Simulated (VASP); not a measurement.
Level of theory: PBE GGA, VASP's PBE PAW potentials (set 64) (plane waves; VASP 6.6.1).

The input files of a VASP run:

### INCAR
```
LMAXMIX=4   ! l cut-off of mixed one-centre charges
ENCUT=400
EDIFF=1E-8   ! SCF stop (eV)
IBRION=1
ALGO=Normal   ! blocked Davidson
SIGMA=0.1
NELM=100   ! most electronic steps
GGA=PE   ! PBE
LCHARG=F
LREAL=F   ! projection in real space or not
PREC=Accurate
EDIFFG=-0.001
NSW=30   ! most ionic steps
SYSTEM=Ge
ISIF=2
ISMEAR=1
LASPH=T
LWAVE=F
```

### KPOINTS
```
Automatic
0
gamma
10 10 10
0 0 0
```

**POSCAR**
```
Ge
1.0
  0.0000000000   2.8933479733   2.8933479733
  2.8933479733   0.0000000000   2.8933479733
  2.8933479733   2.8933479733   0.0000000000
Ge
2
direct
  0.0000000000   0.0000000000   0.0000000000
  0.2500000000   0.2500000000   0.2500000000
```

POTCAR, in this order: Ge_d (PBE.64 set). Program: vasp_std.

Output of the run:

### OUTCAR
```
 ion  position               nearest neighbor table
   1  0.000  0.000  0.000-   2 2.51   2 2.51   2 2.51   2 2.51
   2  0.250  0.250  0.250-   1 2.51   1 2.51   1 2.51   1 2.51
  LATTYP: Found a face centered cubic cell.
 ALAT       =     5.7866959466
 Subroutine PRICEL returns:
 Original cell was already a primitive cell.
 Subroutine GETGRP returns: Found 48 space group operations
The static configuration has the point symmetry T_d .
 The point group associated with its full space group is O_h .
The dynamic configuration has the point symmetry T_d .
 Subroutine INISYM returns: Found 48 space group operations
 Subroutine IBZKPT returns following result:
 Found     47 irreducible k-points:

 Following reciprocal coordinates:
            Coordinates               Weight
  0.000000  0.000000  0.000000      1.000000
  0.100000  0.000000  0.000000      8.000000
  0.200000  0.000000  0.000000      8.000000
  0.300000  0.000000  0.000000      8.000000
  0.400000  0.000000  0.000000      8.000000
  0.500000  0.000000  0.000000      4.000000
  0.100000  0.100000  0.000000      6.000000
  0.200000  0.100000  0.000000     24.000000
  0.300000  0.100000  0.000000     24.000000
  0.400000  0.100000  0.000000     24.000000
  0.500000  0.100000  0.000000     24.000000
 -0.400000  0.100000  0.000000     24.000000
 -0.300000  0.100000  0.000000     24.000000
 -0.200000  0.100000  0.000000     24.000000
 -0.100000  0.100000  0.000000     12.000000
  0.200000  0.200000  0.000000      6.000000
  0.300000  0.200000  0.000000     24.000000
  0.400000  0.200000  0.000000     24.000000
  0.500000  0.200000  0.000000     24.000000
 -0.400000  0.200000  0.000000     24.000000
 -0.300000  0.200000  0.000000     24.000000
 -0.200000  0.200000  0.000000     12.000000
  0.300000  0.300000  0.000000      6.000000
...
```

**OSZICAR**
```
       N       E                     dE             d eps       ncg     rms          rms(c)
DAV:   1     0.149379825822E+03    0.14938E+03   -0.13621E+04  1744   0.363E+03
DAV:   2     0.935527446185E+01   -0.14002E+03   -0.13773E+03  1694   0.481E+02
DAV:   3    -0.856556469426E+01   -0.17921E+02   -0.17838E+02  1856   0.136E+02
DAV:   4    -0.908958776022E+01   -0.52402E+00   -0.52339E+00  1958   0.274E+01
DAV:   5    -0.909826018423E+01   -0.86724E-02   -0.86716E-02  1874   0.355E+00    0.292E+00
DAV:   6    -0.905535577614E+01    0.42904E-01   -0.19325E-02  1866   0.166E+00    0.175E+00
DAV:   7    -0.903001102945E+01    0.25345E-01   -0.47508E-02  1762   0.227E+00    0.151E-01
DAV:   8    -0.903168665615E+01   -0.16756E-02   -0.65615E-03  1966   0.128E+00    0.497E-02
DAV:   9    -0.903170506038E+01   -0.18404E-04   -0.28670E-04  2188   0.333E-01    0.197E-02
DAV:  10    -0.903174619370E+01   -0.41133E-04   -0.10781E-04  1782   0.130E-01    0.513E-03
DAV:  11    -0.903174788430E+01   -0.16906E-05   -0.94113E-06  2100   0.591E-02    0.213E-03
DAV:  12    -0.903174813694E+01   -0.25264E-06   -0.76059E-07  1790   0.123E-02    0.275E-04
DAV:  13    -0.903174808548E+01    0.51463E-07   -0.30322E-08  2100   0.211E-03    0.191E-04
DAV:  14    -0.903174806370E+01    0.21778E-07   -0.49711E-09   962   0.128E-03    0.314E-05
DAV:  15    -0.903174806654E+01   -0.28431E-08   -0.72936E-10   876   0.395E-04
   1 F= -.90317481E+01 E0= -.90317876E+01  d E =-.903175E+01
```

File OUTCAR:
```
------------------------ aborting loop because EDIFF is reached ----------------------------------------
  FORCE on cell =-STRESS in cart. coord.  units (eV):
  Direction    XX          YY          ZZ          XY          YZ          ZX
  --------------------------------------------------------------------------------------
  Total       -0.3376485     -0.3376485     -0.3376485      0.0000000      0.0000000      0.0000000
  in kB      -11.1671758    -11.1671758    -11.1671758      0.0000000      0.0000000      0.0000000
  external PRESSURE =     -11.1671758 kB  Pullay stress =       0.0000000 kB
  volume of cell :       48.44
      direct lattice vectors                 reciprocal lattice vectors
     0.000000000  2.893347973  2.893347973    -0.172810186  0.172810186  0.172810186
     2.893347973  0.000000000  2.893347973     0.172810186 -0.172810186  0.172810186
     2.893347973  2.893347973  0.000000000     0.172810186  0.172810186 -0.172810186
 POSITION                                       TOTAL-FORCE (eV/Angst)
 -----------------------------------------------------------------------------------
      0.00000      0.00000      0.00000        -0.000000     -0.000000     -0.000000
      1.44667      1.44667      1.44667         0.000000      0.000000      0.000000
 -----------------------------------------------------------------------------------
    total drift:                                0.000000      0.000000      0.000000
  FREE ENERGIE OF THE ION-ELECTRON SYSTEM (eV)
  ---------------------------------------------------
  free  energy   TOTEN  =        -9.0317480665 eV

  energy  without entropy=       -9.0318666445  energy(sigma->0) =       -9.03178759

 reached required accuracy - stopping structural energy minimisation
```
(Selected blocks of OUTCAR.)

The compound is Ge in the diamond structure. This cell is one point of a volume scan, at 1.02 of the reference volume.
